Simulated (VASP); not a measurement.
Calculation: RPBE GGA, VASP's PBE PAW potentials (set 64) (plane waves; VASP 6.6.1).

Input for VASP

**INCAR**
```
# general
SYSTEM  = Cu
PREC    = Accurate
ENCUT   = 520   # plane-wave cut-off (eV)
LREAL   = .FALSE.   # projection in real space or not
LASPH   = .TRUE.
ICHARG  = 11   # fixed density

# electronic loop
EDIFF   = 1E-7   # SCF stop (eV)
NELM    = 100   # most electronic steps
ALGO    = Normal   # blocked Davidson
LMAXMIX = 4   # l cut-off of mixed one-centre charges

# smearing
ISMEAR  = 0   # Gaussian
SIGMA   = 0.05   # width (eV)

# functional
GGA     = RP   # RPBE

# output
LWAVE   = .FALSE.
LCHARG  = .FALSE.
LORBIT  = 11   # lm-projected
```

**POSCAR**
```
Cu
2.6003580
  0.0000000000   0.7071067202   0.7071067202
  0.7071067202   0.0000000000   0.7071067202
  0.7071067202   0.7071067202   0.0000000000
Cu
1
direct
  0.0000000000   0.0000000000   0.0000000000
```

### KPOINTS
```
k-points along high-symmetry lines
15
Line-mode
Reciprocal
  0.000000   0.000000   0.000000 ! GAMMA
  0.500000   0.000000   0.500000 ! X

  0.500000   0.000000   0.500000 ! X
  0.625000   0.250000   0.625000 ! U

  0.375000   0.375000   0.750000 ! K
  0.000000   0.000000   0.000000 ! GAMMA

  0.000000   0.000000   0.000000 ! GAMMA
  0.500000   0.500000   0.500000 ! L

  0.500000   0.500000   0.500000 ! L
  0.500000   0.250000   0.750000 ! W

  0.500000   0.250000   0.750000 ! W
  0.500000   0.000000   0.500000 ! X
```

POTCAR, in this order: Cu (PBE.64 set). Program: vasp_std. Read from the step before: CHGCAR.

Output

### OSZICAR
```
       N       E                     dE             d eps       ncg     rms          rms(c)
DAV:   1     0.387724325705E+02    0.38772E+02   -0.58354E+03  1644   0.205E+03
DAV:   2    -0.333180799297E+01   -0.42104E+02   -0.39563E+02  1630   0.200E+02
DAV:   3    -0.374637771301E+01   -0.41457E+00   -0.41409E+00  1985   0.278E+01
DAV:   4    -0.374910419714E+01   -0.27265E-02   -0.27262E-02  2144   0.211E+00
DAV:   5    -0.374913205958E+01   -0.27862E-04   -0.27862E-04  1999   0.152E-01
DAV:   6    -0.374913272076E+01   -0.66118E-06   -0.66254E-06  2011   0.233E-02
DAV:   7    -0.374913273624E+01   -0.15485E-07   -0.14504E-07  1868   0.276E-03
   1 F= -.37491327E+01 E0= -.37491090E+01  d E =-.475114E-04
```

### OUTCAR
```
 val. band max:        8.1110337182   @ k =   0.5000   0.4107   0.5893

 cond. band min:       8.2716537126   @ k =   0.4643   0.0000   0.4643



 k-point     1 :       0.0000    0.0000    0.0000
  band No.  band energies     occupation
      1      -1.8355      2.00000
      2       4.2512      2.00000
      3       4.2512      2.00000
      4       4.2512      2.00000
      5       5.0066      2.00000
      6       5.0066      2.00000
      7      29.2438      0.00000
      8      31.5940      0.00000
      9      31.5940      0.00000

 k-point     2 :       0.0357    0.0000    0.0357
  band No.  band energies     occupation
      1      -1.7757      2.00000
      2       4.2342      2.00000
      3       4.2648      2.00000
      4       4.2648      2.00000
      5       4.9913      2.00000
      6       5.0128      2.00000
      7      29.0100      0.00000
      8      30.8999      0.00000
      9      30.9286      0.00000

 k-point     3 :       0.0714    0.0000    0.0714
  band No.  band energies     occupation
      1      -1.5970      2.00000
      2       4.1843      2.00000
      3       4.3053      2.00000
      4       4.3053      2.00000
      5       4.9465      2.00000
      6       5.0311      2.00000
      7      28.4569      0.00000
      8      29.6628      0.00000
      9      29.6633      0.00000

 k-point     4 :       0.1071    0.0000    0.1071
  band No.  band energies     occupation
      1      -1.3024      2.00000
      2       4.1042      2.00000
      3       4.3720      2.00000
      4       4.3720      2.00000
      5       4.8765      2.00000
      6       5.0607      2.00000
      7      27.7980      0.00000
      8      28.3641      0.00000
      9      28.3641      0.00000

 k-point     5 :       0.1429    0.0000    0.1429
  band No.  band energies     occupation
      1      -0.8973      2.00000
      2       3.9986      2.00000
      3       4.4636      2.00000
      4       4.4636      2.00000
...
```

The density is held fixed in this step, so its total energy and stress have no physical meaning.

The crystal is Cu in the fcc structure, a metal. The space between "val. band max" and "cond. band min" is no band gap: a band crosses the Fermi level between the sampled k-points. That level comes from filling the k-points of the path alone, so it and both edges can be well off copper's true Fermi level, which needs a uniform mesh. It was relaxed first, which changed the volume by +6 %.
